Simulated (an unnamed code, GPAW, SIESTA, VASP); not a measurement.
ZnS (P6_3mc, 8 atoms in the cell) computed with different codes at matched settings

Self-consistent single point.

```xyz
8
Lattice="3.8089 0.0000 0.0000 -1.9045 3.2986 0.0000 0.0000 0.0000 12.4526" Properties=species:S:1:pos:R:3 pbc="T T T"
Zn     1.9045     1.0995     9.3386
Zn     0.0000     2.1991     3.1123
Zn     0.0000     0.0000     6.2263
Zn     0.0000     0.0000     0.0000
S      1.9045     1.0995    11.6772
S      0.0000     2.1991     5.4509
S      0.0000     0.0000     8.5592
S      0.0000     0.0000     2.3329
```

Shared settings, as the unnamed code writes them: kpoints.mp_grid.grid = 7 7 2; scf.occupations.method = fixed. Potentials and cutoffs stand in the table.

```tsv
code	model	pressure (GPa)	largest force (eV/Å)	gap on the mesh (eV)	cutoff
unnamed code	PBE+U, PAW files	3.07	0.015	2.374	420 eV
SIESTA	GGA PBE+U, numerical atomic orbitals DZP, PseudoDojo PBE standard norm-conserving potentials (rewritten from UPF to PSML)	3.06	0.023	2.884	grid 350 Ry
VASP	PBE+U, VASP's PBE PAW potentials (set 64)	–	–	2.688	300 eV
GPAW	PBE+U, GPAW PAW datasets PBE (gpaw-data 1.0.1)	1.96	0.015	2.602	800 eV
```

Hubbard term: [{species: Zn, l: d, u_eff: 8.0}] eV.

A dash marks a value that a program does not give, or that is left out as unsure.

Gaps are read on the mesh.

On the unnamed code's run: spin polarisation is off. The U value is a test value.

The spread over the programs that give each value: pressure within 1.11 GPa; largest force within 0.008 eV/Å; gap on the mesh within 0.510 eV.

SIESTA uses small atom-centred bases, whose incompleteness enters pressures, forces and empty levels differently from a plane-wave cutoff. The unnamed code's pressure is given at a fixed set of plane waves, as the other plane-wave codes print theirs; with its correction for the finite basis it is 3.15 GPa. The same U acts on different projectors in each program, which moves gaps, moments and pressures. In the gap, the unnamed code (by 0.228) and SIESTA (by 0.282) lie more than 0.12 eV from the median of the plane-wave programs.

VASP's run is marked for a possible Pulay error in its stress at this cutoff; no cutoff test was made.

VASP ran the fixed occupations as a Gaussian smearing of 0.01 eV.

The starting cell comes from a database of computed structures (which also holds hypothetical and non-ambient phases and stackings), without a prior relaxation at this level.

Keys are those of the unnamed code.
